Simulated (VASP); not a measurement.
Level of theory: TPSS meta-GGA, VASP's PBE PAW potentials (set 64) (plane waves; VASP).

Input for VASP

### INCAR
```
ALGO=Normal
EDIFF=1E-6
EDIFFG=-0.01
ENCUT=520
IBRION=2
ISIF=3
ISMEAR=0
LASPH=.TRUE.
LCHARG=.FALSE.
LMAXMIX=6
LMIXTAU=.TRUE.
LREAL=.FALSE.
LWAVE=.FALSE.
METAGGA=TPSS
NELM=100
NSW=60
PREC=Accurate
SIGMA=0.05
SYSTEM=Yb
```

**KPOINTS**
```
Automatic mesh
0
Gamma
8 8 8
0 0 0
```

POSCAR:
```
Yb
1
   -0.0000000000     2.6870163757     2.6870163757
    2.6870163757    -0.0000000000     2.6870163757
    2.6870163757     2.6870163757     0.0000000000
Yb
1
Direct
  0.0000000000   0.0000000000   0.0000000000
```

POTCAR, in this order: Yb_2 (PBE.64 set). Program: vasp_std.

The resulting files:

File OUTCAR:
```
 ion  position               nearest neighbor table
   1  0.000  0.000  0.000-
  LATTYP: Found a face centered cubic cell.
 ALAT       =     5.3740327514
 Subroutine PRICEL returns:
 Original cell was already a primitive cell.
 Subroutine GETGRP returns: Found 48 space group operations
The static configuration has the point symmetry O_h .
The dynamic configuration has the point symmetry O_h .
 Subroutine INISYM returns: Found 48 space group operations
 Subroutine IBZKPT returns following result:
 Found     29 irreducible k-points:

 Following reciprocal coordinates:
            Coordinates               Weight
  0.000000  0.000000  0.000000      1.000000
  0.125000  0.000000  0.000000      8.000000
  0.250000  0.000000  0.000000      8.000000
  0.375000  0.000000  0.000000      8.000000
  0.500000  0.000000  0.000000      4.000000
  0.125000  0.125000  0.000000      6.000000
  0.250000  0.125000  0.000000     24.000000
  0.375000  0.125000  0.000000     24.000000
  0.500000  0.125000  0.000000     24.000000
 -0.375000  0.125000  0.000000     24.000000
...
```

**OSZICAR**
```
       N       E                     dE             d eps       ncg     rms          rms(c)
DAV:   1     0.157011165186E+01    0.15701E+01   -0.45675E+03   496   0.908E+02
DAV:   2    -0.267974791741E+01   -0.42499E+01   -0.41638E+01   616   0.518E+01
DAV:   3    -0.271161795427E+01   -0.31870E-01   -0.31860E-01   680   0.476E+00
DAV:   4    -0.271164089890E+01   -0.22945E-04   -0.22945E-04   640   0.137E-01
DAV:   5    -0.271164092938E+01   -0.30487E-07   -0.30555E-07   664   0.471E-03    0.831E+00
DAV:   6    -0.350910341440E+01   -0.79746E+00   -0.59595E-01   480   0.452E+00    0.479E+00
DAV:   7    -0.152553474694E+05   -0.15252E+05   -0.17760E+05   544   0.455E+05    0.783E+00
DAV:   8    -0.351328545557E+01    0.15252E+05   -0.11880E+03   568   0.152E+02    0.161E-01
DAV:   9    -0.350829411823E+01    0.49913E-02   -0.62758E-02   568   0.319E+00    0.351E-01
DAV:  10    -0.350579619443E+01    0.24979E-02   -0.99592E-04   640   0.393E-01    0.247E-01
DAV:  11    -0.350400774635E+01    0.17884E-02   -0.21861E-04   544   0.746E-02    0.232E-01
DAV:  12    -0.350445638035E+01   -0.44863E-03   -0.19839E-04   624   0.782E-02    0.123E-01
DAV:  13    -0.350637208421E+01   -0.19157E-02   -0.50531E-04   480   0.123E-01    0.104E-01
DAV:  14    -0.350627450153E+01    0.97583E-04   -0.11972E-05   656   0.155E-02    0.104E-01
DAV:  15    -0.350631765027E+01   -0.43149E-04   -0.26780E-06   464   0.146E-02    0.117E-01
DAV:  16    -0.350623453014E+01    0.83120E-04   -0.52243E-06   480   0.767E-03    0.119E-01
DAV:  17    -0.350622663224E+01    0.78979E-05   -0.40257E-07   328   0.602E-03    0.115E-01
DAV:  18    -0.350624646806E+01   -0.19836E-04   -0.14459E-05   496   0.324E-02    0.926E-02
DAV:  19    -0.350627608181E+01   -0.29614E-04   -0.27592E-05   488   0.462E-02    0.675E-02
DAV:  20    -0.350633418513E+01   -0.58103E-04   -0.14691E-05   528   0.333E-02    0.487E-02
DAV:  21    -0.350639823227E+01   -0.64047E-04   -0.20561E-05   480   0.405E-02    0.267E-02
DAV:  22    -0.350643586468E+01   -0.37632E-04   -0.87686E-06   512   0.258E-02    0.115E-02
DAV:  23    -0.350644632547E+01   -0.10461E-04   -0.16298E-06   496   0.115E-02    0.607E-03
DAV:  24    -0.350645253018E+01   -0.62047E-05   -0.67727E-07   496   0.692E-03    0.233E-03
DAV:  25    -0.350645384370E+01   -0.13135E-05   -0.38639E-07   472   0.533E-03    0.219E-04
DAV:  26    -0.350645413789E+01   -0.29420E-06   -0.15343E-08   232   0.128E-03
   1 F= -.35064541E+01 E0= -.35059443E+01  d E =-.350645E+01
       N       E                     dE             d eps       ncg     rms          rms(c)
DAV:   1    -0.350663676770E+01   -0.18292E-03   -0.30077E-03   464   0.469E-01    0.557E-02
DAV:   2    -0.350653427971E+01    0.10249E-03   -0.85514E-05   464   0.852E-02    0.325E-02
DAV:   3    -0.350648587541E+01    0.48404E-04   -0.12053E-04   488   0.902E-02    0.116E-02
DAV:   4    -0.350648094172E+01    0.49337E-05   -0.10596E-05   464   0.308E-02    0.401E-03
DAV:   5    -0.350648072988E+01    0.21184E-06   -0.87331E-06   464   0.311E-02
   2 F= -.35064807E+01 E0= -.35059570E+01  d E =-.265920E-04
```

**OUTCAR**
```
------------------------ aborting loop because EDIFF is reached ----------------------------------------
  FORCE on cell =-STRESS in cart. coord.  units (eV):
  Direction    XX          YY          ZZ          XY          YZ          ZX
  --------------------------------------------------------------------------------------
  Total        0.0090599      0.0090599      0.0090599      0.0000000     -0.0000000      0.0000000
  in kB        0.3731979      0.3731979      0.3731979      0.0000000     -0.0000000      0.0000000
  external PRESSURE =       0.3731979 kB  Pullay stress =       0.0000000 kB
  volume of cell :       38.90
      direct lattice vectors                 reciprocal lattice vectors
    -0.000000000  2.689189191  2.689189191    -0.185929648  0.185929648  0.185929648
     2.689189191 -0.000000000  2.689189191     0.185929648 -0.185929648  0.185929648
     2.689189191  2.689189191 -0.000000000     0.185929648  0.185929648 -0.185929648
 POSITION                                       TOTAL-FORCE (eV/Angst)
 -----------------------------------------------------------------------------------
      2.68919     -0.00000      2.68919         0.000000     -0.000000     -0.000000
 -----------------------------------------------------------------------------------
    total drift:                               -0.000000     -0.000000      0.000000
  FREE ENERGIE OF THE ION-ELECTRON SYSTEM (eV)
  ---------------------------------------------------
  free  energy   TOTEN  =        -3.5064807299 eV

  energy  without entropy=       -3.5054332226  energy(sigma->0) =       -3.50595698

 reached required accuracy - stopping structural energy minimisation
```
(Selected blocks of OUTCAR.)

### CONTCAR
```
Yb
   1.00000000000000
    -0.0000000000000000    2.6891891914699211    2.6891891914699211
     2.6891891914699211   -0.0000000000000000    2.6891891914699211
     2.6891891914699211    2.6891891914699211   -0.0000000000000000
  Yb
     1
Direct
     0.0000000000000000    1.0000000000000000    0.0000000000000000
```

The 4f electrons are frozen in the core of the potential, so the 4f bands are missing. Yb is divalent here, with a filled 4f shell that carries no moment.

The crystal is elemental Yb in the fcc structure. This run relaxes it. Symmetry was kept, so distortions that lower it aren't found. The start is the result of an earlier pass.
